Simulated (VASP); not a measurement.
A convergence study with VASP on AlN (wurtzite): one setting is varied, all else stays as given below, so the limit is that of these other settings. ε∞ is the independent-particle value.

```xyz
4
Lattice="1.5550 -2.6933 0.0000 1.5550 2.6933 0.0000 0.0000 0.0000 4.9800" Properties=species:S:1:pos:R:3 pbc="T T T"
Al     1.5550    -0.8978     2.4900
Al     1.5550     0.8978     0.0000
N      1.5550    -0.8978     4.3924
N      1.5550     0.8978     1.9024
```

All values below come from PBEsol GGA, VASP's PBE PAW potentials (set 64) (plane waves; VASP). The tightest run used: 700 eV cut-off, 7×7×4 Γ-centred mesh, Gaussian smearing of 0.050 eV, potentials Al N.

| setting | mean ε∞ | bands |
|---|---|---|
| NBANDS = 9 | 2.44 | 9 |
| NBANDS = 10 | 3.21 | 10 |
| NBANDS = 12 | 3.94 | 12 |

Q: These are the cheaper rows. Estimate the results at NBANDS = 136, and how far the last row shown lies from them.

A: 
```json
[
 {"quantity": "mean ε∞", "tightest run": "4.75", "last row shown is off by": "-0.81"}
]
```

The compound is AlN in the wurtzite structure. The cell was not relaxed at this level.
